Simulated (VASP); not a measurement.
# CaSi (P-3m1) in VASP: single point with PBE

Aim: the single point of CaSi with PBE.

Program: VASP 6.6.1. These are calculated values, not measurements. Logs are shortened: lines on timing, memory, paths and dates and some standing lists are left out, and cuts for length are marked.

## Step 1: The cell of the first run

The structure is trigonal, space group P-3m1 (No. 164). Conventional cell: a = 4.205 Å, b = 4.205 Å, c = 7.006 Å, α = 90.00°, β = 90.00°, γ = 120.00°. Ca (site symmetry 3m) has 3 Si at 2.76 Å and 3 Ca at 2.91 Å within 3.6 Å. Within 3.6 Å of Si (site symmetry 3m) lie 3 Ca at 2.76 Å and 1 Si at 2.77 Å.

The cell was generated, and may not be a known phase.

## Step 2: Single point, PBE

Contents of INCAR:

```
SYSTEM = CaSi
ALGO     = Normal         ! electronic algorithm
EDIFF    = 1E-6           ! SCF threshold, eV
ENCUT    = 500            ! plane-wave cutoff, eV
GGA      = PE             ! functional
GGA_COMPAT= .False.      
ISIF     = 2              ! what is computed and relaxed
ISMEAR   = 0              ! smearing method
LASPH    = .True.         ! aspherical terms in the spheres
LCHARG   = .False.        ! write CHGCAR
LREAL    = .False.        ! projectors in reciprocal space
LWAVE    = .False.        ! write WAVECAR
NBANDS   = 22             ! bands
NELM     = 120            ! most SCF steps
PREC     = Accurate       ! precision mode
SIGMA    = 0.1            ! smearing width, eV
```

Contents of KPOINTS:

```
k-points
0
Gamma
  6 6 4
  0 0 0
```

Contents of POSCAR:

```
CaSi
1.0
    4.2048766300      0.0000000000      0.0000000000
   -2.1024383200      3.6415299800      0.0000000000
    0.0000000000      0.0000000000      7.0062598500
Ca Si
2 2
Direct
    0.3333333300      0.6666666700      0.6146058900
    0.6666666700      0.3333333300      0.3853941100
    0.0000000000      0.0000000000      0.8025568000
    0.0000000000      0.0000000000      0.1974432000
```

Potentials or basis: VASP PAW PBE potentials, release 64 (Ca_sv, Si).

Run with:

```bash
> cat potpaw_PBE.64/Ca_sv/POTCAR potpaw_PBE.64/Si/POTCAR > POTCAR
> mpirun -np 1 vasp_std > vasp.out
```

OUTCAR:

```text
SYSTEM = CaSi
   EDIFF = 1E-6
   ENCUT = 500
   GGA = PE
   ISIF = 2
   ISMEAR = 0
   LASPH = .True.
   LREAL = .False.
   NELM = 120
   PREC = Accurate

 ion  position               nearest neighbor table
   1  0.333  0.667  0.615-   3 2.76   3 2.76   3 2.76   2 2.91   2 2.91   2 2.91
   2  0.667  0.333  0.385-   4 2.76   4 2.76   4 2.76   1 2.91   1 2.91   1 2.91
   3  0.000  0.000  0.803-   1 2.76   1 2.76   1 2.76   4 2.77
   4  0.000  0.000  0.197-   2 2.76   2 2.76   2 2.76   3 2.77

  LATTYP: Found a hexagonal cell.
 ALAT       =     4.2048766300
 C/A-ratio  =     1.6662224523

  Lattice vectors:

 A1 = (   4.2048766300,   0.0000000000,   0.0000000000)
 A2 = (  -2.1024383200,   3.6415299800,   0.0000000000)
 A3 = (   0.0000000000,   0.0000000000,   7.0062598500)

Analysis of symmetry for initial positions (statically):
=====================================================================
 Subroutine PRICEL returns:
 Original cell was already a primitive cell.

 Routine SETGRP: Setting up the symmetry group for a
 hexagonal supercell.

 Subroutine GETGRP returns: Found 12 space group operations
 (whereof 12 operations were pure point group operations)
 out of a pool of 24 trial point group operations.

The static configuration has the point symmetry D_3d.

Analysis of symmetry for dynamics (positions and initial velocities):
=====================================================================
 Subroutine PRICEL returns:
 Original cell was already a primitive cell.

 Routine SETGRP: Setting up the symmetry group for a
 hexagonal supercell.

 Subroutine GETGRP returns: Found 12 space group operations
 (whereof 12 operations were pure point group operations)
 out of a pool of 24 trial point group operations.

The dynamic configuration has the point symmetry D_3d.

 Subroutine INISYM returns: Found 12 space group operations
 (whereof 12 operations are pure point group operations),
 and found     1 'primitive' translations

----------------------------------------------------------------------------------------

                                     Primitive cell

  volume of cell :     107.2811

  direct lattice vectors                    reciprocal lattice vectors
     4.204876630  0.000000000  0.000000000     0.237819106  0.137304925  0.000000000
    -2.102438320  3.641529980  0.000000000     0.000000000  0.274609850  0.000000000
[... 87 lines left out ...]
   NELM   =    120;   NELMIN=  2; NELMDL= -5     # of ELM steps
   EDIFF  = 0.1E-05   stopping-criterion for ELM
   LREAL  =      F    real-space projection
   EDIFFG = 0.1E-04   stopping-criterion for IOM
   NSW    =      0    number of steps for IOM
   IBRION =     -1    ionic relax: 0-MD 1-quasi-New 2-CG
   NFREE  =      0    steps in history (QN), initial steepest desc. (CG)
   ISIF   =      2    stress and relaxation
   ISYM   =      2    0-nonsym 1-usesym 2-fastsym
   POTIM  = 0.5000    time-step for ionic-motion
   TEBEG  =    0.0;   TEEND  =   0.0 temperature during run
   PSTRESS=    0.0 pullay stress
   NELECT =      28.0000    total number of electrons
   NUPDOWN=      -1.0000    fix difference up-down
   EMIN   =  10.00;   EMAX   =-10.00  energy-range for DOS
   EFERMI =   0.00;   METHOD = LEGACY
   ISMEAR =     0;   SIGMA  =   0.10  broadening in eV -4-tet -1-fermi 0-gaus
   EFERMI_NEDOS =   21; number of points for ismear=-14 and -15
   IALGO  =     38    algorithm
   IMIX   =      4    mixing-type and parameters
     AMIX     =   0.40;   BMIX     =  1.00
     AMIX_MAG =   1.60;   BMIX_MAG =  1.00
  volume/ion in A,a.u.               =      26.82       180.99
  Fermi-wavevector in a.u.,A,eV,Ry     =   1.046212  1.977054 14.892388  1.094560
  Thomas-Fermi vector in A             =   2.181041
   LORBIT       =      0    0 simple, 1 ext, 2 COOP (PROOUT), +10 PAW based schemes
   GGA     = PE    functional components
   LHFCALC =     F    Hartree Fock is set to
   AEXX    =    0.0000 exact exchange contribution
   IVDW    =     0    specifies the selected vdW correction
   LEPSILON=     F    determine dielectric tensor
   LRPA    =     F    only Hartree local field effects (RPA)
 non-spin polarized calculation
 Gauss-broadening in eV      SIGMA  =   0.10
  energy-cutoff  :      500.00
  volume of cell :      107.28
 maximum number of plane-waves:      2743
 NGX is ok and might be reduce to    32
   NGX = 15   NGY = 15   NGZ = 25

 number of electron      27.9999999 magnetization

 Free energy of the ion-electron system (eV)
  ---------------------------------------------------
  ext. energy  EPLUGINS =         0.00000000
  ---------------------------------------------------
  free energy    TOTEN  =       -11.13005969 eV

  energy without entropy =      -11.10616938  energy(sigma->0) =      -11.11811454

 E-fermi :   3.2400     XC(G=0):  -8.7737

 val. band max:        3.2383189525   @ k =   0.5000   0.0000   0.5000
 cond. band min:       3.2913279882   @ k =   0.3333   0.1667   0.5000
 fundamental gap:      0.0530090357
 Fermi energy:         3.2400319553

 k-point     1 :       0.0000    0.0000    0.0000
  band No.  band energies     occupation
      1     -37.7342      2.00000
      2     -37.4999      2.00000
      3     -18.9135      2.00000
      4     -18.9109      2.00000
      5     -18.9109      2.00000
      6     -18.5951      2.00000
[... 589 lines left out ...]
     21       6.3730      0.00000
     22       7.8392      0.00000

------------------------ aborting loop because EDIFF is reached ----------------------------------------

  FORCE on cell =-STRESS in cart. coord.  units (eV):
  Direction    XX          YY          ZZ          XY          YZ          ZX
  --------------------------------------------------------------------------------------
  -------------------------------------------------------------------------------------
  Total        7.4225162      7.4225162     -4.2400876     -0.0000000      0.0000000      0.0000000
  in kB      110.8506761    110.8506760    -63.3230782     -0.0000002      0.0000000      0.0000000
  external PRESSURE =      52.7927579 kB  Pullay stress =       0.0000000 kB

 VOLUME and BASIS-vectors are now :
 -----------------------------------------------------------------------------
  energy-cutoff  :      500.00
  volume of cell :      107.28
      direct lattice vectors                 reciprocal lattice vectors
     4.204876630  0.000000000  0.000000000     0.237819106  0.137304925  0.000000000
    -2.102438320  3.641529980  0.000000000     0.000000000  0.274609850  0.000000000
     0.000000000  0.000000000  7.006259850     0.000000000  0.000000000  0.142729505

 POSITION                                       TOTAL-FORCE (eV/Angst)
 -----------------------------------------------------------------------------------
     -0.00000      2.42769      4.30609        -0.000000      0.000000      0.825653
      2.10244      1.21384      2.70017        -0.000000      0.000000     -0.825653
      0.00000      0.00000      5.62292         0.000000      0.000000      1.940992
      0.00000      0.00000      1.38334         0.000000      0.000000     -1.940992
 -----------------------------------------------------------------------------------
    total drift:                                0.000000     -0.000000      0.000000

  FREE ENERGIE OF THE ION-ELECTRON SYSTEM (eV)
  ---------------------------------------------------
  free  energy   TOTEN  =       -11.1300596942 eV

  energy  without entropy=      -11.1061693783  energy(sigma->0) =      -11.11811454
```

OSZICAR:

```text
N       E                     dE             d eps       ncg     rms          rms(c)
DAV:   1     0.207149362298E+03    0.20715E+03   -0.12940E+04  1056   0.111E+03
DAV:   2     0.180812147287E+01   -0.20534E+03   -0.20108E+03  1190   0.312E+02
DAV:   3    -0.107380269819E+02   -0.12546E+02   -0.12272E+02  1930   0.575E+01
DAV:   4    -0.114887952105E+02   -0.75077E+00   -0.74781E+00  1456   0.138E+01
DAV:   5    -0.115429649871E+02   -0.54170E-01   -0.54161E-01  1724   0.275E+00    0.435E+00
DAV:   6    -0.111836992766E+02    0.35927E+00   -0.10217E+00  1334   0.472E+00    0.284E+00
DAV:   7    -0.111376883961E+02    0.46011E-01   -0.12293E-01  1342   0.195E+00    0.153E+00
DAV:   8    -0.111291562563E+02    0.85321E-02   -0.78318E-02  1532   0.149E+00    0.200E-01
DAV:   9    -0.111294396182E+02   -0.28336E-03   -0.60787E-03  1500   0.388E-01    0.122E-01
DAV:  10    -0.111299046021E+02   -0.46498E-03   -0.90620E-04  1410   0.137E-01    0.549E-02
DAV:  11    -0.111300260609E+02   -0.12146E-03   -0.14397E-04  1366   0.609E-02    0.218E-02
DAV:  12    -0.111300575514E+02   -0.31490E-04   -0.40764E-05  1314   0.318E-02    0.560E-03
DAV:  13    -0.111300595964E+02   -0.20450E-05   -0.34011E-06  1196   0.106E-02    0.204E-03
DAV:  14    -0.111300596942E+02   -0.97872E-07   -0.34006E-07   912   0.342E-03
   1 F= -.11130060E+02 E0= -.11118115E+02  d E =-.238903E-01
```

stdout:

```text
POSCAR found type information on POSCAR CaSi
 POSCAR found :  2 types and       4 ions
 scaLAPACK will be used
 LDA part: xc-table for (Slater+PW92), standard interpolation
 POSCAR, INCAR and KPOINTS ok, starting setup
 FFT: planning ... GRIDC
 FFT: planning ... GRID_SOFT
 FFT: planning ... GRID
 WAVECAR not read
 entering main loop
```

Run time: 57 s. Hardware: 1 thread of Intel Xeon (Emerald Rapids), shared host; peak memory 0.24 GiB.

What came out:

```
Free energy            : -11.1301 eV
Pressure               : 5.3 GPa
Largest force          : 1.941 eV/Å
Band gap on the k mesh : zero (bands 14 and 15 overlap by 0.89 eV)
```

Forces in eV/Å, atoms in the order of the input:
```
Ca   0.000  0.000  0.826
Ca   0.000  0.000 -0.826
Si   0.000  0.000  1.941
Si   0.000  0.000 -1.941
```

Stress tensor (GPa, compression positive):
```
11.09  0.00  0.00
 0.00 11.09  0.00
 0.00  0.00 -6.33
```

Caveat: the stress differs along the axes, from -6 to 11 GPa; forces of over 1 eV/Å act on the atoms, so gaps and moduli don't describe the material at rest.

The gap in the log of VASP goes by the Fermi energy; the results here count the filled bands.